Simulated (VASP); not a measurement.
# VH₃SO₃: screened Coulomb integrals of an active space by constrained RPA

VH₃SO₃, molecule in box, 8 atoms in the cell. PBE, constrained RPA for the effective Coulomb interaction; PAW potentials O_GW, V_sv_GW, S_GW, H_GW (PBE set).

Room added around the molecule (Å): 8; Target states: HOMO-1 to LUMO+1; Empty bands asked for: 447; Cutoff of the response function (eV): 80.

## Input

INCAR.step1:
```
  ALGO = Normal
  EDIFF = 1E-7
  ENCUT = 420
  GGA = PE
  ISMEAR = -1
  LASPH = T
  LCHARG = F
  LWAVE = T
  NELM = 150
  PREC = Accurate
  SIGMA = 0.02
```

INCAR.step2, as INCAR.step1 but for:
```
- NELM = 150
+ LOPTICS = T
+ NBANDS = 467
+ NELM = 40
+ NELMIN = 12
```

INCAR.step3:
```
SYSTEM = VH3SO3
ENCUT = 420
PREC = Accurate
ISMEAR = -1
SIGMA = 0.02
LASPH = .True.
GGA = PE
ALGO = CRPA
NBANDS = 468
ENCUTGW = 80
PRECFOCK = Fast
LOCALIZED_BASIS = BLOCH
LWAVE = .False.
LCHARG = .False.
NCRPA_BANDS = 19 20 21 22
NTARGET_STATES = 19 20 21 22
```

KPOINTS:
```
k-points
0
Gamma
  1 1 1
```

POSCAR:
```
VH3SO3
1.0
   11.7200000000      0.0000000000      0.0000000000
    0.0000000000     11.8700000000      0.0000000000
    0.0000000000      0.0000000000     10.6800000000
O V S H
3 1 1 3
Direct
    0.3709428300      0.5925821400      0.6143352100
    0.5804138200      0.4744692500      0.6256835200
    0.3960452200      0.3848483600      0.4786516800
    0.4656186000      0.5089427100      0.5276404400
    0.5193899300      0.5899873600      0.3743164800
    0.3411561400      0.6630454900      0.5844943800
    0.6588438600      0.4838795200      0.6016853900
    0.3654479500      0.3369545100      0.5433988700
```

Commands (each step's output is kept before the next begins):
```
cat potpaw_PBE.64/O_GW/POTCAR potpaw_PBE.64/V_sv_GW/POTCAR potpaw_PBE.64/S_GW/POTCAR potpaw_PBE.64/H_GW/POTCAR > POTCAR
cp INCAR.step1 INCAR
mpirun -np 4 vasp_std > vasp.out
cp INCAR.step2 INCAR
mpirun -np 4 vasp_std > vasp.out
cp INCAR.step3 INCAR
mpirun -np 4 vasp_std > vasp.out
```

## Result

- Screened Coulomb integral, mean over all pairs of target states (eV): 6.72
- Bare Coulomb integral, mean over all pairs (eV): 10.08
- Screened exchange between different states, mean (eV): 0.37
- Bare exchange between different states, mean (eV): 0.84

Target levels:

| Band | Energy (eV) | Occupation |
|---|---|---|
| 19 | -6.46 | 1.00 |
| 20 | -6.26 | 1.00 |
| 21 | -3.17 | 0.00 |
| 22 | -3.11 | 0.00 |

Screened density-density integrals (eV):

| Band | 19 | 20 | 21 | 22 |
|---|---|---|---|---|
| 19 | 7.38 | 6.63 | 6.23 | 6.55 |
| 20 | 6.63 | 7.28 | 6.41 | 6.20 |
| 21 | 6.23 | 6.41 | 7.67 | 6.76 |
| 22 | 6.55 | 6.20 | 6.76 | 7.64 |

Screened exchange integrals (eV):

| Band | 19 | 20 | 21 | 22 |
|---|---|---|---|---|
| 19 | 7.38 | 0.33 | 0.14 | 0.65 |
| 20 | 0.33 | 7.28 | 0.56 | 0.14 |
| 21 | 0.14 | 0.56 | 7.67 | 0.43 |
| 22 | 0.65 | 0.14 | 0.43 | 7.64 |

Bare density-density integrals (eV):

| Band | 19 | 20 | 21 | 22 |
|---|---|---|---|---|
| 19 | 10.41 | 9.29 | 8.65 | 9.05 |
| 20 | 9.29 | 10.14 | 8.54 | 8.33 |
| 21 | 8.65 | 8.54 | 13.87 | 12.77 |
| 22 | 9.05 | 8.33 | 12.77 | 13.65 |

VASP 6.6.1 took 163 s on 4 cores (Intel Xeon 6975P-C (Granite Rapids)), a shared host.
